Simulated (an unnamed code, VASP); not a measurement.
# One calculation of Hf3WSe2 (an interface model), two programs

File INCAR:

```
ALGO = Fast
DIPOL = 0.5 0.5 0.516
EDIFF = 1E-7
EDIFFG = -0.08
ENCUT = 520
GGA = PS
IBRION = 2
IDIPOL = 3
ISIF = 2
ISMEAR = 1
IVDW = 12
LASPH = T
LCHARG = F
LDIPOL = T
LREAL = F
LWAVE = F
NELM = 100
NSW = 80
PREC = Accurate
SIGMA = 0.1
```

File KPOINTS:

```
k-points
0
Gamma
  8 8 1
```

The input POSCAR:

```
Hf3WSe2
1.0
    3.2404363005      0.0000000000      0.0000000000
   -1.6202181502      2.8063001236      0.0000000000
    0.0000000000      0.0000000000     25.1902564860
Hf Se W
3 2 1
Selective dynamics
Direct
    0.6666670000      0.3333330000      0.2778852214  F F F
    0.3333330000      0.6666670000      0.3757456082  T T T
    0.6666670000      0.3333330000      0.4736059949  T T T
    0.3333340000      0.6666660000      0.5887298724  T T T
    0.3333340000      0.6666660000      0.7221147786  T T T
    0.6666670000      0.3333330000      0.6554223255  T T T
```

Input for the unnamed code:

```yaml
crystal:
  lattice:
    - [3.2404363005, 0.0, 0.0]
    - [-1.6202181502, 2.8063001236, 0.0]
    - [0.0, 0.0, 25.190256486]
  atoms:
    - { symbol: Hf, position: [0.666667, 0.333333, 0.2778852214] }
    - { symbol: Hf, position: [0.333333, 0.666667, 0.3757456082] }
    - { symbol: Hf, position: [0.666667, 0.333333, 0.4736059949] }
    - { symbol: Se, position: [0.333334, 0.666666, 0.5887298724] }
    - { symbol: W, position: [0.666667, 0.333333, 0.6554223255] }
    - { symbol: Se, position: [0.333334, 0.666666, 0.7221147786] }
basis:
  ecutwfc: 420
kpoints:
  mp_grid: { grid: [8, 8, 1] }
hamiltonian:
  xc: pbesol
  dispersion: d3bj
  pseudopotentials: { kind: paw, paw: { folder: soft_1 } }
scf:
  occupations: { method: methfessel_paxton, width: 0.1 }
  n_extra_bands: 8
  max_iter: 160
output:
  forces: true
  eigenvalues: true
relax:
  adjacent_minimum: "off"
  f_tol: 0.08
  max_steps: 60
  constraints: [{ sites: [0] }]
efield:
  axis: 3
  dipole_correction: true
```

The cell was built by a generator and needn't be a form met in nature.

Alike in both runs: task relaxation of the atoms; functional PBEsol; dispersion D3(BJ); k mesh 8 × 8 × 1; occupations methfessel-paxton of order 1, width 0.1 eV; no spin polarisation.

|  | VASP | unnamed code |
| --- | --- | --- |
| version | VASP 6.6.1 | unnamed code |
| potentials or method | VASP PAW PBE potentials, release 64 (Hf_pv, Se, W_sv) | scalar-relativistic, plane waves, PAW |
| plane-wave cutoff (eV) | 520 | 420 |
| valence electrons in the cell | 56 | 124 |

```csv
,VASP,unnamed code,unnamed code less VASP
"gap on the k mesh at the Fermi level, each at its own relaxed structure (eV)",none,none,-
energy change over the relaxation (meV/atom),-120,-116,+4.3
```

A gap of «none» marks a metal or a gap that the smearing closes. The two sets of potentials don't hold the same shells in valence. The unnamed code warned: «pseudo_functional_mismatch».

 Spin-orbit coupling is left out, which matters for the levels of Hf, W.

Run times:

|  | unnamed code | VASP |
| --- | --- | --- |
| wall time | 34 s | not given |
| run on | 4 threads | 1 core |
| processor | Arm Neoverse V2 | Intel Xeon 6975P-C (Granite Rapids) |
| launch command | `dft run input.yaml --threads 4 --pin off --max-ram 10240MiB --backend cpu --events-out ev --progress --plain --runs-dir out` | `mpirun -np 1 vasp_std > vasp.out` |

Each run was timed once on a host shared with other jobs, which can slow it. The unnamed code's time covers its whole relaxation, of 8 steps. The unnamed code was a development build. These times show the scale of the cost.
